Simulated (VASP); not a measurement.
VASP runs on GeSe (space group Pnma) share one base input (PBE GGA, plane waves, VASP's PBE PAW potentials (set 64)) and change the settings named in each case.

KPOINTS:
```
Automatic mesh
0
G
1 3 3
```

**INCAR**
```
# general
SYSTEM  = GeSe
PREC    = Accurate
ENCUT   = 300
LREAL   = .False.
LASPH   = .True.   # aspherical one-centre terms

# electronic loop
EDIFF   = 1E-6
NELM    = 100
ALGO    = Normal   # blocked Davidson
LMAXMIX = 4   # l cut-off of mixed one-centre charges

# smearing
ISMEAR  = 0
SIGMA   = 0.01   # width (eV)

# functional
GGA     = PE

# ions
ISIF    = 2   # forces and stress, cell fixed

# output
LWAVE   = .False.
LCHARG  = .False.
```

POSCAR:
```
GeSe
11.256030
  1.0000000000   0.0000000000   0.0000000000
  0.0000000000   0.3364587692   0.0000000000
  0.0000000000   0.0000000000   0.4143876660
Ge Se
4 4
Cartesian
  0.1291000000   0.0841146923   0.0493121323
  0.8709000000   0.2523440769   0.3650755337
  0.3709000000   0.2523440769   0.2565059652
  0.6291000000   0.0841146923   0.1578817007
  0.8492800000   0.0841146923   0.2136044102
  0.1507200000   0.2523440769   0.2007832558
  0.6507200000   0.2523440769   0.0064105772
  0.3492800000   0.0841146923   0.4079770888
```

POTCAR, in this order: Ge_d Se (PBE.64 set). Program: vasp_std.

| change | E(σ→0) (eV/atom) | pressure (GPa) |
|---|---|---|
| base run | -4.1637 | 1.83 |
| GGA = PS | -4.5271 | ___ |
| GGA_COMPAT = .FALSE., LNONCOLLINEAR = .TRUE., LSORBIT = .TRUE., MAGMOM = 0.0 0.0 0.0 0.0 0.0 0.0 0.0 0.0 0.0 0.0 0.0 0.0 0.0 0.0 0.0 0.0 0.0 0.0 0.0 0.0 0.0 0.0 0.0 0.0, program vasp_ncl | -4.1773 | 1.85 |
| KPOINTS 1×3×2 Γ-centred mesh | -4.1731 | 1.50 |

Question: Fill in the missing entries.

Answer: 
- GGA = PS, pressure (GPa): -0.96

Energies of different potentials or functionals have different zeros.  At 300 eV the pressure can carry a Pulay error. Both k-meshes are coarse, and the change between them is a mesh error, not a property of GeSe.

Left out are runs that ran out of time, are held back, or changed the cell or the kind of run, fixed moments of cells without a moment, rows past the twelfth, gaps on odd meshes, pressures of charged cells and columns that move by less than the noise.

The structure comes from a computed database's GeSe entry; how it stands against other phases isn't given here. The cell was not relaxed at this level.
